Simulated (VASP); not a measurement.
HfPbO3 in VASP 6.6.1, single-point calculation

INCAR

```
EDIFF = 1E-7
NSW = 0
PREC = High
LREAL = .FALSE.
GGA = PE
ISIF = 2
NBANDS = 29
ISMEAR = 1
LCHARG = .FALSE.
LASPH = .TRUE.
ENCUT = 520
NELM = 120
IBRION = -1
SIGMA = 0.3
LWAVE = .FALSE.
```

KPOINTS

```
KPOINTS created by Atomic Simulation Environment
0
Gamma
6 6 6
0 0 0
```

POSCAR

```
Pb Hf O
 1.0000000000000000
     4.1319958750674326    0.0000000000000000    0.0000000000000000
     0.0000000000000000    4.1319958750674326    0.0000000000000000
     0.0000000000000000    0.0000000000000000    4.1319958750674326
 Pb  Hf  O
   1   1   3
Cartesian
  0.0000000000000000 -0.0000000000000000  0.0000000000000000
  2.0659979375337159  2.0659979375337159  2.0659979375337159
  2.0659979375337159  2.0659979375337159  0.0000000000000000
  2.0659979375337159  0.0000000000000000  2.0659979375337159
  0.0000000000000000  2.0659979375337159  2.0659979375337159
```

The recommended PBE PAW datasets give the neutral cell 42 valence electrons.

Command

```
mpirun -np 1 vasp_std
```

OSZICAR

```
N       E                     dE             d eps       ncg     rms          rms(c)
DAV:   1     0.437029700897E+03    0.43703E+03   -0.21861E+04  1160   0.161E+03
DAV:   2     0.265178240141E+01   -0.43438E+03   -0.40923E+03  1265   0.451E+02
DAV:   3    -0.469876588313E+02   -0.49639E+02   -0.48523E+02  1410   0.151E+02
DAV:   4    -0.490642885181E+02   -0.20766E+01   -0.20650E+01  1418   0.308E+01
DAV:   5    -0.491262787844E+02   -0.61990E-01   -0.61959E-01  1493   0.551E+00    0.637E+01
DAV:   6    -0.412941765136E+02    0.78321E+01   -0.36008E+01  1454   0.365E+01    0.523E+01
DAV:   7    -0.411324755841E+02    0.16170E+00   -0.26010E+00  1332   0.939E+00    0.332E+01
DAV:   8    -0.410899092818E+02    0.42566E-01   -0.33091E-01  1535   0.606E+00    0.916E+00
DAV:   9    -0.410725079091E+02    0.17401E-01   -0.86623E-02  1508   0.205E+00    0.193E+00
DAV:  10    -0.410725764669E+02   -0.68558E-04   -0.29398E-03  1630   0.766E-01    0.760E-01
DAV:  11    -0.410727853836E+02   -0.20892E-03   -0.76019E-04  1671   0.301E-01    0.579E-02
DAV:  12    -0.410727867067E+02   -0.13230E-05   -0.91830E-05  1625   0.137E-01    0.282E-02
DAV:  13    -0.410727875662E+02   -0.85953E-06   -0.76348E-06  1674   0.323E-02    0.409E-03
DAV:  14    -0.410727877087E+02   -0.14251E-06   -0.93265E-07  1412   0.729E-03    0.608E-03
DAV:  15    -0.410727875917E+02    0.11702E-06   -0.16196E-07  1021   0.296E-03    0.198E-03
DAV:  16    -0.410727876305E+02   -0.38826E-07   -0.26967E-08   830   0.131E-03
   1 F= -.41072788E+02 E0= -.41080026E+02  d E =0.217138E-01
```

Standard output (part)

```
POSCAR found type information on POSCAR PbHfO
 POSCAR found :  3 types and       5 ions
 LDA part: xc-table for (Slater+PW92), standard interpolation
 POSCAR, INCAR and KPOINTS ok, starting setup
 WAVECAR not read
 entering main loop
```

From OUTCAR

```
k-points           NKPTS =     20   k-points in BZ     NKDIM =     20   number of bands    NBANDS=     29

   NELECT =      42.0000    total number of electrons

   dimension x,y,z NGX =    32 NGY =   32 NGZ =   32
   dimension x,y,z NGXF=    48 NGYF=   48 NGZF=   48

  energy-cutoff  :      520.00
  volume of cell :       70.55
      direct lattice vectors                 reciprocal lattice vectors
     4.131995875  0.000000000  0.000000000     0.242013794  0.000000000  0.000000000
     0.000000000  4.131995875  0.000000000     0.000000000  0.242013794  0.000000000
     0.000000000  0.000000000  4.131995875     0.000000000  0.000000000  0.242013794

 k-points in reciprocal lattice and weights: KPOINTS created by Atomic Simulation Env
   0.00000000  0.00000000  0.00000000       0.005
   0.16666667  0.00000000  0.00000000       0.028
   0.33333333  0.00000000  0.00000000       0.028
   0.50000000  0.00000000  0.00000000       0.014
   0.16666667  0.16666667  0.00000000       0.056
   0.33333333  0.16666667  0.00000000       0.111
   0.50000000  0.16666667  0.00000000       0.056
   0.33333333  0.33333333  0.00000000       0.056
   ...

 E-fermi :   4.2455

 k-point     1 :       0.0000    0.0000    0.0000
  band No.  band energies     occupation
      1     -24.5297      2.00000
      2     -24.5297      2.00000
      3     -24.5297      2.00000
      4     -12.9723      2.00000
      5     -12.2778      2.00000
      6     -12.2778      2.00000
      7     -11.5382      2.00000
      8     -11.5382      2.00000
      9     -11.5382      2.00000
     10     -11.3901      2.00000
     11     -11.3901      2.00000
     12      -1.9992      2.00000
     13       1.4606      2.00000
     14       1.4606      2.00000
     15       1.4606      2.00000
     16       3.1542      2.00000
     17       3.1542      2.00000
     18       3.1542      2.00000
     19       3.6919      2.02551
     20       3.6919      2.02551
     21       3.6919      2.02551
     22       8.4174     -0.00000
     23       8.4174     -0.00000
     24       8.4174     -0.00000
     25      10.7473      0.00000
     26      10.7473      0.00000
     27      10.7473      0.00000
     28      12.6709      0.00000
     29      12.6709      0.00000

 k-point     2 :       0.1667    0.0000    0.0000
  band No.  band energies     occupation
      1     -24.5673      2.00000
      2     -24.5286      2.00000
      3     -24.5286      2.00000
      4     -12.8538      2.00000
      5     -12.2391      2.00000
      6     -12.1605      2.00000
      7     -11.5435      2.00000
      8     -11.5435      2.00000
      9     -11.5377      2.00000
     10     -11.4313      2.00000
     11     -11.3654      2.00000
     12      -2.2502      2.00000
     13       1.5095      2.00000
     14       1.5095      2.00000
     15       1.5463      2.00000
     16       2.9628      2.00000
     17       2.9628      2.00000
     18       3.0920      2.00000
     19       3.1585      2.00000
     20       3.6438      2.01570
     21       3.6438      2.01570
     22       8.4308     -0.00000
     23       8.9137     -0.00000
     24       8.9137     -0.00000
     25       9.4319     -0.00000
     26      10.6602      0.00000
     27      10.6602      0.00000
     28      12.7777      0.00000
     29      13.6089      0.00000

 ...

  Total        1.1122369      1.1122369      1.1122369      0.0000000     -0.0000000      0.0000000
  in kB       25.2597021     25.2597021     25.2597021      0.0000000     -0.0000000      0.0000000
  external PRESSURE =      25.2597021 kB  Pullay stress =       0.0000000 kB

 POSITION                                       TOTAL-FORCE (eV/Angst)
 -----------------------------------------------------------------------------------
      0.00000      0.00000      0.00000         0.000000      0.000000      0.000000
      2.06600      2.06600      2.06600         0.000000      0.000000      0.000000
      2.06600      2.06600      0.00000         0.000000      0.000000      0.000000
      2.06600      0.00000      2.06600         0.000000      0.000000      0.000000
      0.00000      2.06600      2.06600         0.000000      0.000000      0.000000
 -----------------------------------------------------------------------------------
    total drift:                                0.000000     -0.000000     -0.000000

  FREE ENERGIE OF THE ION-ELECTRON SYSTEM (eV)
  ---------------------------------------------------
  free  energy   TOTEN  =       -41.0727876305 eV

  energy  without entropy=      -41.0945014538  energy(sigma->0) =      -41.08002557
```

It converged. Results: gap between bands v and c on the k mesh 2.46 eV; least direct gap on the k mesh 2.49 eV; pressure 2.5 GPa. Band v is the last that the valence electrons fill when counted band by band, and c is the next.

On sound settings PBE gives a gap of 2.46 eV on its mesh and a pressure of 2.5 GPa for the intended cell.

The run took about 28 s on one core of a shared host (Intel Xeon Platinum 8488C) and held 0.16 GiB at most.
